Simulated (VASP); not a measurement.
All values below come from LDA (Ceperley-Alder, Perdew-Zunger), VASP's LDA PAW potentials (set 64) (plane waves; VASP 6.6.1).

A VASP calculation is set up with these files.

**KPOINTS**
```
kpoints
0
G
 9 9 5
```

### INCAR
```
LMAXMIX = 4
ISMEAR = 1
LWAVE = .False.
EDIFF = 1E-8   # SCF stop (eV)
PREC = Accurate
ENCUT = 400   # plane-wave cut-off (eV)
LCHARG = .False.
EDIFFG = -0.001   # ionic stop
LASPH = .True.
SIGMA = 0.1   # width (eV)
LREAL = .False.   # projection in real space or not
ALGO = Normal   # blocked Davidson
IBRION = 1   # quasi-Newton
SYSTEM = TiSe2
NELM = 100
ISIF = 2   # forces and stress, cell fixed
NSW = 30   # most ionic steps
```

**POSCAR**
```
TiSe2
1
    1.7211662336    -2.9811474297    -0.0000000000
    1.7211662336     2.9811474297     0.0000000000
    0.0000000000     0.0000000000     5.7666863871
Ti Se
1 2
Direct
  1.0000000000   0.0000000000   0.0000000000
  0.3333330000   0.6666670000   0.2666374063
  0.6666670000   0.3333330000   0.7333625937
```

POTCAR, in this order: Ti_sv Se (LDA.64 set). Program: vasp_std.

Output of the run:

**OUTCAR**
```
 ion  position               nearest neighbor table
   1  0.000  0.000  0.000-   2 2.51   3 2.51   3 2.51   2 2.51   3 2.51   2 2.51
   2  0.333  0.667  0.267-   1 2.51   1 2.51   1 2.51
   3  0.667  0.333  0.733-   1 2.51   1 2.51   1 2.51
  LATTYP: Found a hexagonal cell.
 ALAT       =     3.4423325233
 C/A-ratio  =     1.6752264193
 Subroutine PRICEL returns:
 Original cell was already a primitive cell.
 Subroutine GETGRP returns: Found 12 space group operations
The static configuration has the point symmetry D_3d.
The dynamic configuration has the point symmetry D_3d.
 Subroutine INISYM returns: Found 12 space group operations
 Subroutine IBZKPT returns following result:
 Found     50 irreducible k-points:

 Following reciprocal coordinates:
            Coordinates               Weight
  0.000000  0.000000  0.000000      1.000000
  0.111111 -0.000000  0.000000      6.000000
  0.222222 -0.000000  0.000000      6.000000
  0.333333  0.000000  0.000000      6.000000
  0.444444 -0.000000  0.000000      6.000000
  0.111111  0.111111  0.000000      6.000000
  0.222222  0.111111  0.000000     12.000000
...
```

### OSZICAR
```
       N       E                     dE             d eps       ncg     rms          rms(c)
DAV:   1     0.175075159382E+03    0.17508E+03   -0.10246E+04  1600   0.124E+03
DAV:   2    -0.732427022644E+01   -0.18240E+03   -0.18042E+03  1800   0.338E+02
DAV:   3    -0.226209415479E+02   -0.15297E+02   -0.15028E+02  2432   0.927E+01
DAV:   4    -0.230280803564E+02   -0.40714E+00   -0.40701E+00  2016   0.153E+01
DAV:   5    -0.230407691438E+02   -0.12689E-01   -0.12688E-01  2448   0.228E+00    0.129E+01
DAV:   6    -0.219292648938E+02    0.11115E+01   -0.43617E+01  2160   0.480E+01    0.106E+01
DAV:   7    -0.205845364551E+02    0.13447E+01   -0.26033E+01  2272   0.340E+01    0.486E+00
DAV:   8    -0.203719633987E+02    0.21257E+00   -0.30452E+00  1984   0.132E+01    0.169E+00
DAV:   9    -0.203389629332E+02    0.33000E-01   -0.28218E-01  1984   0.425E+00    0.389E-01
DAV:  10    -0.203392481027E+02   -0.28517E-03   -0.15621E-02  1896   0.113E+00    0.197E-01
DAV:  11    -0.203392852557E+02   -0.37153E-04   -0.10118E-02  2320   0.646E-01    0.146E-01
DAV:  12    -0.203389487106E+02    0.33655E-03   -0.19817E-03  2192   0.290E-01    0.338E-02
DAV:  13    -0.203389507739E+02   -0.20633E-05   -0.31701E-05  1856   0.480E-02    0.151E-02
DAV:  14    -0.203389470556E+02    0.37183E-05   -0.24637E-05  2440   0.327E-02    0.293E-03
DAV:  15    -0.203389470853E+02   -0.29680E-07   -0.33897E-07  1688   0.579E-03    0.168E-03
DAV:  16    -0.203389470391E+02    0.46174E-07   -0.47757E-07  2376   0.436E-03    0.499E-04
DAV:  17    -0.203389470380E+02    0.11423E-08   -0.87392E-09  1072   0.757E-04
   1 F= -.20338947E+02 E0= -.20338669E+02  d E =-.203389E+02
       N       E                     dE             d eps       ncg     rms          rms(c)
DAV:   1    -0.203389642986E+02   -0.17259E-04   -0.13991E-03  1600   0.180E-01    0.143E-02
DAV:   2    -0.203389693184E+02   -0.50199E-05   -0.65281E-05  1808   0.519E-02    0.998E-03
DAV:   3    -0.203389690445E+02    0.27389E-06   -0.57576E-06  2368   0.181E-02    0.565E-03
DAV:   4    -0.203389689282E+02    0.11629E-06   -0.11399E-06  2048   0.688E-03    0.438E-03
DAV:   5    -0.203389689070E+02    0.21210E-07   -0.25435E-07  1720   0.394E-03    0.701E-04
DAV:   6    -0.203389689052E+02    0.18272E-08   -0.31497E-08  1576   0.139E-03
   2 F= -.20338969E+02 E0= -.20338697E+02  d E =-.218672E-04
       N       E                     dE             d eps       ncg     rms          rms(c)
DAV:   1    -0.203389711416E+02   -0.22346E-05   -0.66489E-04  1600   0.124E-01    0.989E-03
DAV:   2    -0.203389735303E+02   -0.23887E-05   -0.31271E-05  1816   0.360E-02    0.690E-03
DAV:   3    -0.203389733922E+02    0.13813E-06   -0.28668E-06  2360   0.128E-02    0.388E-03
DAV:   4    -0.203389733364E+02    0.55745E-07   -0.54455E-07  2056   0.476E-03    0.299E-03
DAV:   5    -0.203389733266E+02    0.98362E-08   -0.11573E-07  1744   0.266E-03    0.476E-04
DAV:   6    -0.203389733271E+02   -0.47112E-09   -0.13569E-08   880   0.937E-04
   3 F= -.20338973E+02 E0= -.20338705E+02  d E =-.442186E-05
```

### OUTCAR
```
------------------------ aborting loop because EDIFF is reached ----------------------------------------
  FORCE on cell =-STRESS in cart. coord.  units (eV):
  Direction    XX          YY          ZZ          XY          YZ          ZX
  --------------------------------------------------------------------------------------
  Total        0.0245850      0.0245850      0.0448911      0.0000000      0.0000000      0.0000000
  in kB        0.6656075      0.6656075      1.2153687      0.0000000      0.0000000      0.0000000
  external PRESSURE =       0.8488612 kB  Pullay stress =       0.0000000 kB
  volume of cell :       59.18
      direct lattice vectors                 reciprocal lattice vectors
     1.721166234 -2.981147430  0.000000000     0.290500703 -0.167720655  0.000000000
     1.721166234  2.981147430  0.000000000     0.290500703  0.167720655  0.000000000
     0.000000000  0.000000000  5.766686387     0.000000000  0.000000000  0.173409812
  FREE ENERGIE OF THE ION-ELECTRON SYSTEM (eV)
  ---------------------------------------------------
  free  energy   TOTEN  =       -20.3389733271 eV

  energy  without entropy=      -20.3381680122  energy(sigma->0) =      -20.33870489

 reached required accuracy - stopping structural energy minimisation
```
(Selected blocks of OUTCAR.)

### CONTCAR
```
TiSe2
   1.00000000000000
     1.7211662336000000   -2.9811474297000000    0.0000000000000000
     1.7211662336000000    2.9811474297000000    0.0000000000000000
     0.0000000000000000    0.0000000000000000    5.7666863871000000
  Ti              Se
     1     2
Direct
     0.0000000000000000    0.0000000000000000    0.0000000000000000
     0.3333330000000032    0.6666669999999968    0.2663841694675664
     0.6666669999999968    0.3333330000000032    0.7336158305324335
```

The compound is TiSe2 in the 1T layered structure. This run relaxes the ions in a fixed cell. Symmetry was kept, so distortions that lower it aren't found. The start is the result of an earlier pass.
